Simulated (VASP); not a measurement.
# Converging a slab model of Au(110)

Wanted: the error that each setting leaves in the work function or ionisation potential of Au(110).

Method: PBE; plane waves and PAW (Au), in the first sound run; inputs show where later runs differ, in VASP 6.6.1.

Most raw output is cut from this account.

## (1) The structure

The cell holds 7 atoms: 7 Au. Its edges and angles: a = 4.080 Å, b = 2.885 Å, c = 26.655 Å, α = 90.0°, β = 90.0°, γ = 90.0°. Vacuum lies along c.

## (2) The base run

The base run sets the number that all others are held against.

The input, INCAR:

```
SYSTEM = Au
PREC = Normal
ENCUT = 350
EDIFF = 1E-06
NELM = 120
ISMEAR = 1
SIGMA = 0.1
LREAL = .FALSE.
ALGO = Normal
GGA = PE
NBANDS = 47
LORBIT = 11
LWAVE = .FALSE.
LCHARG = .FALSE.
KPAR = 4
IDIPOL = 3
LDIPOL = .TRUE.
DIPOL = 0.5 0.5 0.5
LVHAR = .TRUE.
LVACPOTAV = .TRUE.
NEDOS = 1500
```

The input, POSCAR:

```
Au
1.0
    4.0800000000      0.0000000000      0.0000000000
    0.0000000000      2.8849956672      0.0000000000
    0.0000000000      0.0000000000     26.6549870017
Au
7
Direct
    0.0000000000      0.0000000000      0.3376478855
    0.5000000000      0.5000000000      0.3917652570
    0.0000000000      0.0000000000      0.4458826285
    0.5000000000      0.5000000000      0.5000000000
    0.0000000000      0.0000000000      0.5541173715
    0.5000000000      0.5000000000      0.6082347430
    0.0000000000      0.0000000000      0.6623521145
```

The input, KPOINTS:

```
Automatic mesh
0
Gamma
6 9 1
0 0 0
```

PAW data sets: Au (PBE family, release 64).

On the command line:

```sh
$ mpirun -np 4 vasp_std
```

It took 57 s on 4 MPI ranks of AMD EPYC 7R43, shared host; peak memory 0.92 GiB.

This run has no spin polarisation. Its electron count is odd, so without a moment it is a metal by construction.

This step gave:

```yaml
electronic_cycles: 20
electrons: 77
free_energy_toten: -21.10 eV
energy_at_zero_smearing: -21.10 eV
fermi_energy: 0.4519 eV
labelled_metallic_from_the_levels_on_this_mesh: yes
dipole_moment: 0, 0, 0 e·Å
vacuum_levels: 5.433, 5.433 eV
work_functions_of_the_upper_and_lower_face: 4.981, 4.981 eV
highest_filled_level_below_the_vacuum: 4.981 eV
```

The planar average of the electrostatic potential oscillates, so the rows of the table below give means over windows of 1.48 Å about each position, cut where the curve ends. Its maxima inside the range that stand out by 2 % of the span (Å: eV): 9.7: -7.48, 11.2: -7.92, 12.6: -7.96, 14.1: -7.96, 15.4: -7.92, 16.9: -7.48. Its minima: 9.1: -10.2, 10.5: -11.0, 11.8: -11.1, 13.3: -11.2, 14.8: -11.1, 16.2: -11.0, 17.6: -10.2.

Zero at the Fermi level. Planar average of the electrostatic potential against height; means over each step:

| height (Å) | planar average of the electrostatic potential (eV) |
| --- | --- |
| 0.74 | 4.98 |
| 2.22 | 4.98 |
| 3.70 | 4.98 |
| 5.18 | 4.98 |
| 6.66 | 4.88 |
| 8.14 | -0.790 |
| 9.62 | -8.99 |
| 11.10 | -9.48 |
| 12.58 | -9.56 |
| 14.06 | -9.56 |
| 15.54 | -9.48 |
| 17.02 | -9.01 |
| 18.50 | -0.935 |
| 19.98 | 4.87 |
| 21.46 | 4.98 |
| 22.94 | 4.98 |
| 24.42 | 4.98 |
| 25.90 | 4.98 |

Density of states in the PAW spheres, an atom over height of the layer and energy from the Fermi level.

Ten even steps from '_' (0.04 states/eV) to '@' (3.27 states/eV), each cell a mean:
```
______________
______________
______________
______________
______________
::::::..::::::
@@%%**++**%%@@
@@**==**==**@@
%%--++==++--%%
%%++++++++++%%
**==========**
**++++==++++**
++##**##**##++
==##**##**##==
::++======++::
..==------==..
..====--====..
__--++++++--__
__::--==--::__
____......____
______________
______________
```
Columns: height of the layer (Å) from 9 to 17.7; rows upwards: energy from the Fermi level (eV) from -7.9 to 0.5.

Force by atom:

| atom | x (eV/Å) | y (eV/Å) | z (eV/Å) | size |
| --- | --- | --- | --- | --- |
| Au1 | 0.000 | 0.000 | 0.002 | 0.002 |
| Au2 | 0.000 | 0.000 | -0.652 | 0.652 |
| Au3 | 0.000 | 0.000 | -0.016 | 0.016 |
| Au4 | 0.000 | 0.000 | 0.000 | 0.000 |
| Au5 | 0.000 | 0.000 | 0.016 | 0.016 |
| Au6 | 0.000 | 0.000 | 0.652 | 0.652 |
| Au7 | 0.000 | 0.000 | -0.002 | 0.002 |

The highest filled level lies 4.98 eV below the vacuum at the upper face.

Only the dipole across the slab is computed (IDIPOL = 3); zeros along the plane are no results.

The map of layer states is cut here 0.5 eV above the Fermi level, so it leaves out the states above that.

## (3) Another mesh, mesh points along a 3, k-mesh 3×3×1

The mesh decides how well the Fermi level or the band edge is found.

INCAR, as its differences from that of step 2:

```diff
@@ -14,3 +14,3 @@
 LCHARG = .FALSE.
-KPAR = 4
+NCORE = 4
 IDIPOL = 3
@@ -20,2 +20 @@
 LVACPOTAV = .TRUE.
-NEDOS = 1500
```

POSCAR is that of step 2.

The input, KPOINTS:

```
Automatic mesh
0
Gamma
3 3 1
0 0 0
```

On the command line:

```sh
$ mpirun -np 4 vasp_std
```

Elapsed: 16 s, on 4 MPI ranks; peak memory 0.36 GiB.

This step gave:

- free energy (TOTEN): -21.60 eV
- energy at zero smearing: -21.60 eV
- Fermi energy: 0.4504 eV
- vacuum levels: 5.417, 5.417 eV
- work functions of the upper and lower face: 4.967, 4.967 eV
- highest filled level below the vacuum: 4.967 eV

Force by atom:

| atom | x (eV/Å) | y (eV/Å) | z (eV/Å) | size |
| --- | --- | --- | --- | --- |
| Au1 | 0.000 | 0.000 | 0.319 | 0.319 |
| Au2 | 0.000 | 0.000 | -0.742 | 0.742 |
| Au3 | 0.000 | 0.000 | -0.344 | 0.344 |
| Au4 | 0.000 | 0.000 | 0.000 | 0.000 |
| Au5 | 0.000 | 0.000 | 0.344 | 0.344 |
| Au6 | 0.000 | 0.000 | 0.742 | 0.742 |
| Au7 | 0.000 | 0.000 | -0.319 | 0.319 |

Against the base run its depth below the vacuum changes by -0.01 eV and the energy by -71.2 meV an atom.

## (4) Another mesh, mesh points along a 3, k-mesh 3×6×1

INCAR, as its differences from that of step 3:

```diff
@@ -14,3 +14,4 @@
 LCHARG = .FALSE.
-NCORE = 4
+KPAR = 2
+NCORE = 2
 IDIPOL = 3
```

POSCAR is that of step 3.

The input, KPOINTS:

```
Automatic mesh
0
Gamma
3 6 1
0 0 0
```

On the command line:

```sh
$ mpirun -np 4 vasp_std
```

It took 23 s on 4 MPI ranks; peak memory 0.59 GiB.

Against the base run its depth below the vacuum changes by +0.09 eV and the energy by +29.1 meV an atom.

## (5) Another mesh, mesh points along a 9, k-mesh 9×12×1

INCAR, as its differences from that of step 4:

```diff
@@ -14,4 +14,3 @@
 LCHARG = .FALSE.
-KPAR = 2
-NCORE = 2
+KPAR = 4
 IDIPOL = 3
```

POSCAR is that of step 4.

The input, KPOINTS:

```
Automatic mesh
0
Gamma
9 12 1
0 0 0
```

On the command line:

```sh
$ mpirun -np 4 vasp_std
```

Elapsed: 91 s, on 4 MPI ranks; peak memory 1.1 GiB.

Against the base run its depth below the vacuum changes by -0.04 eV and the energy by +4.0 meV an atom.

## (6) The series together

Times are for 4 MPI ranks of AMD EPYC 7R43, shared host. Results by setting:

| no. | mesh points along a | highest filled level below the vacuum (eV) | energy at zero smearing (eV) | time | memory (GiB) |
| --- | --- | --- | --- | --- | --- |
| 1 | 3 | 4.967 | -21.60 | 16 s | 0.36 |
| 2 | 3 | 5.070 | -20.89 | 23 s | 0.59 |
| 3 | 9 | 4.941 | -21.07 | 91 s | 1.1 |

## (7) Another vacuum, vacuum width 5

Too little vacuum lets the faces of neighbouring images overlap, and too much only costs plane waves.

INCAR is that of step 5.

The input, POSCAR:

```
Au
1.0
    4.0800000000      0.0000000000      0.0000000000
    0.0000000000      2.8849956672      0.0000000000
    0.0000000000      0.0000000000     13.6549870017
Au
7
Direct
    0.0000000000      0.0000000000      0.1830832940
    0.5000000000      0.5000000000      0.2887221960
    0.0000000000      0.0000000000      0.3943610980
    0.5000000000      0.5000000000      0.5000000000
    0.0000000000      0.0000000000      0.6056389020
    0.5000000000      0.5000000000      0.7112778040
    0.0000000000      0.0000000000      0.8169167060
```

The input, KPOINTS:

```
Automatic mesh
0
Gamma
6 9 1
0 0 0
```

On the command line:

```sh
$ mpirun -np 4 vasp_std
```

Run time: 21 s. Hardware: 4 MPI ranks; peak memory 0.61 GiB; 79 s of CPU time.

This step gave:

```yaml
electronic_cycles: 14
free_energy_toten: -21.04 eV
energy_at_zero_smearing: -21.03 eV
fermi_energy: 5.638 eV
```

Force by atom:

| atom | x (eV/Å) | y (eV/Å) | z (eV/Å) | size |
| --- | --- | --- | --- | --- |
| Au1 | 0.000 | 0.000 | 0.024 | 0.024 |
| Au2 | 0.000 | 0.000 | -0.644 | 0.644 |
| Au3 | 0.000 | 0.000 | 0.004 | 0.004 |
| Au4 | 0.000 | 0.000 | 0.000 | 0.000 |
| Au5 | 0.000 | 0.000 | -0.004 | 0.004 |
| Au6 | 0.000 | 0.000 | 0.644 | 0.644 |
| Au7 | 0.000 | 0.000 | -0.024 | 0.024 |

The program found no flat vacuum in this gap and printed no vacuum level, so no level below the vacuum can be given.

## (8) Another vacuum, vacuum width 8

INCAR is that of step 7.

The input, POSCAR:

```
Au
1.0
    4.0800000000      0.0000000000      0.0000000000
    0.0000000000      2.8849956672      0.0000000000
    0.0000000000      0.0000000000     16.6549870017
Au
7
Direct
    0.0000000000      0.0000000000      0.2401683051
    0.5000000000      0.5000000000      0.3267788701
    0.0000000000      0.0000000000      0.4133894350
    0.5000000000      0.5000000000      0.5000000000
    0.0000000000      0.0000000000      0.5866105650
    0.5000000000      0.5000000000      0.6732211299
    0.0000000000      0.0000000000      0.7598316949
```

KPOINTS is that of step 7.

On the command line:

```sh
$ mpirun -np 4 vasp_std
```

It took 28 s on 4 MPI ranks; peak memory 0.68 GiB; 1.8 min of CPU time.

Against the base run its depth below the vacuum changes by -0.05 eV and the energy by +1.1 meV an atom.

## (9) Another vacuum, vacuum width 24

INCAR is that of step 8.

The input, POSCAR:

```
Au
1.0
    4.0800000000      0.0000000000      0.0000000000
    0.0000000000      2.8849956672      0.0000000000
    0.0000000000      0.0000000000     32.6549870017
Au
7
Direct
    0.0000000000      0.0000000000      0.3674783273
    0.5000000000      0.5000000000      0.4116522182
    0.0000000000      0.0000000000      0.4558261091
    0.5000000000      0.5000000000      0.5000000000
    0.0000000000      0.0000000000      0.5441738909
    0.5000000000      0.5000000000      0.5883477818
    0.0000000000      0.0000000000      0.6325216727
```

KPOINTS is that of step 8.

On the command line:

```sh
$ mpirun -np 4 vasp_std
```

It took 58 s on 4 MPI ranks; peak memory 1 GiB; 3.8 min of CPU time.

Against the base run its depth below the vacuum changes by +0.00 eV and the energy by -0.1 meV an atom.

## (10) The series together

Times are for 4 MPI ranks of AMD EPYC 7R43, shared host. Results by setting:

| no. | vacuum width | electronic cycles | free energy (TOTEN) (eV) | time | memory (GiB) |
| --- | --- | --- | --- | --- | --- |
| 1 | 5 | 14 | -21.04 | 21 s | 0.61 |
| 2 | 8 | 14 | -21.09 | 28 s | 0.68 |
| 3 | 24 | 21 | -21.10 | 58 s | 1.0 |

## (11) A lower cutoff, ENCUT 210

A lower cutoff is cheaper, and the test is whether a potential difference survives it better than the total energy.

INCAR, as its differences from that of step 9:

```diff
@@ -2,3 +2,3 @@
 PREC = Normal
-ENCUT = 350
+ENCUT = 210
 EDIFF = 1E-06
```

The input, POSCAR:

```
Au
1.0
    4.0800000000      0.0000000000      0.0000000000
    0.0000000000      2.8849956672      0.0000000000
    0.0000000000      0.0000000000     26.6549870017
Au
7
Direct
    0.0000000000      0.0000000000      0.3376478855
    0.5000000000      0.5000000000      0.3917652570
    0.0000000000      0.0000000000      0.4458826285
    0.5000000000      0.5000000000      0.5000000000
    0.0000000000      0.0000000000      0.5541173715
    0.5000000000      0.5000000000      0.6082347430
    0.0000000000      0.0000000000      0.6623521145
```

KPOINTS is that of step 9.

On the command line:

```sh
$ mpirun -np 4 vasp_std
```

It took 18 s on 4 MPI ranks; peak memory 0.55 GiB.

Numbers from this step:

| Item | Value |
| --- | --- |
| electronic cycles | 16 |
| free energy (TOTEN) | -20.94 eV |
| energy at zero smearing | -20.94 eV |
| Fermi energy | 0.4418 eV |
| highest filled level below the vacuum | 5.000 eV |

Against the base run its depth below the vacuum changes by +0.02 eV and the energy by +22.8 meV an atom. The program printed no vacuum level, so the number is read from the planar average a third of the way across the gap.

## (12) A lower cutoff, ENCUT 280

INCAR, as its differences from that of step 11:

```diff
@@ -2,3 +2,3 @@
 PREC = Normal
-ENCUT = 210
+ENCUT = 280
 EDIFF = 1E-06
```

POSCAR is that of step 11.

KPOINTS is that of step 11.

On the command line:

```sh
$ mpirun -np 4 vasp_std
```

It took 35 s on 4 MPI ranks; peak memory 0.71 GiB.

This step gave:

| Item | Value |
| --- | --- |
| electronic cycles | 20 |
| free energy (TOTEN) | -21.16 eV |
| energy at zero smearing | -21.16 eV |
| Fermi energy | 0.4508 eV |
| vacuum levels | 5.42, 5.42 eV |
| work functions of the upper and lower face | 4.969, 4.969 eV |
| highest filled level below the vacuum | 4.969 eV |

Against the base run its depth below the vacuum changes by -0.01 eV and the energy by -8.5 meV an atom.

## (13) Another smearing width, SIGMA 0.02

The width trades sharpness at the Fermi level against the mesh needed.

INCAR, as its differences from that of step 12:

```diff
@@ -2,3 +2,3 @@
 PREC = Normal
-ENCUT = 280
+ENCUT = 350
 EDIFF = 1E-06
@@ -6,3 +6,3 @@
 ISMEAR = 1
-SIGMA = 0.1
+SIGMA = 0.02
 LREAL = .FALSE.
```

POSCAR is that of step 12.

KPOINTS is that of step 12.

On the command line:

```sh
$ mpirun -np 4 vasp_std
```

It took 51 s on 4 MPI ranks; peak memory 0.91 GiB; 3.3 min of CPU time.

Numbers from this step:

| Property | Result |
| --- | --- |
| electronic cycles | 21 |
| free energy (TOTEN) | -21.10 eV |
| energy at zero smearing | -21.10 eV |
| Fermi energy | 0.4599 eV |
| vacuum levels | 5.439, 5.439 eV |
| work functions of the upper and lower face | 4.979, 4.979 eV |
| highest filled level below the vacuum | 4.979 eV |

Against the base run its depth below the vacuum changes by -0.00 eV and the energy by +0.2 meV an atom.

## (14) Another smearing width, SIGMA 0.4

INCAR, as its differences from that of step 13:

```diff
@@ -6,3 +6,3 @@
 ISMEAR = 1
-SIGMA = 0.02
+SIGMA = 0.4
 LREAL = .FALSE.
```

POSCAR is that of step 13.

KPOINTS is that of step 13.

On the command line:

```sh
$ mpirun -np 4 vasp_std
```

The job ended after 49 s (4 MPI ranks; peak memory 0.9 GiB; 3.2 min of CPU time).

This step gave:

```
electronic cycles                          : 20
free energy (TOTEN)                        : -21.11 eV
Fermi energy                               : 0.481 eV
vacuum levels                              : 5.429, 5.429 eV
work functions of the upper and lower face : 4.948, 4.948 eV
highest filled level below the vacuum      : 4.948 eV
```

Against the base run its depth below the vacuum changes by -0.03 eV and the energy by -0.8 meV an atom.

## (15) Another level, functional LDA, disp none

This step: LDA; plane waves and PAW (Au) (VASP 6.6.1).

Beside the numerical settings stands the choice of exchange and correlation.

INCAR, as its differences from that of step 14:

```diff
@@ -6,6 +6,6 @@
 ISMEAR = 1
-SIGMA = 0.4
+SIGMA = 0.1
 LREAL = .FALSE.
 ALGO = Normal
-GGA = PE
+GGA = CA
 NBANDS = 47
```

POSCAR is that of step 14.

KPOINTS is that of step 14.

On the command line:

```sh
$ mpirun -np 4 vasp_std
```

The job ended after 49 s (4 MPI ranks; peak memory 0.78 GiB; 3.2 min of CPU time).

The PAW data sets were made with PBE, though LDA sets exist; this is a small mismatch.

This step gave:

| Quantity | Value |
| --- | --- |
| free energy (TOTEN) | -29.14 eV |
| energy at zero smearing | -29.14 eV |
| Fermi energy | 0.0753 eV |
| vacuum levels | 5.463, 5.463 eV |
| work functions of the upper and lower face | 5.388, 5.388 eV |
| highest filled level below the vacuum | 5.388 eV |

Force by atom:

| atom | x (eV/Å) | y (eV/Å) | z (eV/Å) | size |
| --- | --- | --- | --- | --- |
| Au1 | 0.000 | 0.000 | 0.762 | 0.762 |
| Au2 | 0.000 | 0.000 | -0.482 | 0.482 |
| Au3 | 0.000 | 0.000 | -0.023 | 0.023 |
| Au4 | 0.000 | 0.000 | 0.000 | 0.000 |
| Au5 | 0.000 | 0.000 | 0.023 | 0.023 |
| Au6 | 0.000 | 0.000 | 0.482 | 0.482 |
| Au7 | 0.000 | 0.000 | -0.762 | 0.762 |

Against the base run its depth below the vacuum changes by +0.41 eV.

## (16) Another level, functional PBEsol, disp none

This step: PBEsol; plane waves and PAW (Au) (VASP 6.6.1).

INCAR, as its differences from that of step 15:

```diff
@@ -9,3 +9,3 @@
 ALGO = Normal
-GGA = CA
+GGA = PS
 NBANDS = 47
```

POSCAR is that of step 15.

KPOINTS is that of step 15.

On the command line:

```sh
$ mpirun -np 4 vasp_std
```

The job ended after 50 s (4 MPI ranks; peak memory 0.86 GiB; 3.2 min of CPU time).

The PAW data sets were made with PBE, which is usual practice but a small mismatch for other functionals.

Against the base run its depth below the vacuum changes by +0.12 eV.

## (17) Another level, functional RPBE, disp none

This step: RPBE; plane waves and PAW (Au) (VASP 6.6.1).

INCAR, as its differences from that of step 16:

```diff
@@ -9,3 +9,3 @@
 ALGO = Normal
-GGA = PS
+GGA = RP
 NBANDS = 47
```

POSCAR is that of step 16.

KPOINTS is that of step 16.

On the command line:

```sh
$ mpirun -np 4 vasp_std
```

Wall time 49 s (4 MPI ranks); peak memory 0.88 GiB.

Against the base run its depth below the vacuum changes by -0.18 eV.

(Continued in part 2 of 2.)

[Lines on the potential files, build, host, timing and source positions are cut from VASP's logs without a mark.]

[Logs are printed without paths, hosts, clocks, repeated set-up lines and the standing remarks that a program may print on its own settings, such as how far it seeks lower states.]

[Hosts, paths, dates, database ids (printed as entryN), source tags and the programs' standing remarks are cut or masked in the printed files.]

[In band tables of VASP the shares of atoms and orbitals are scaled to a sum of 1 inside the atoms' spheres.]

[Runs that stopped without an error message from VASP are left out.]
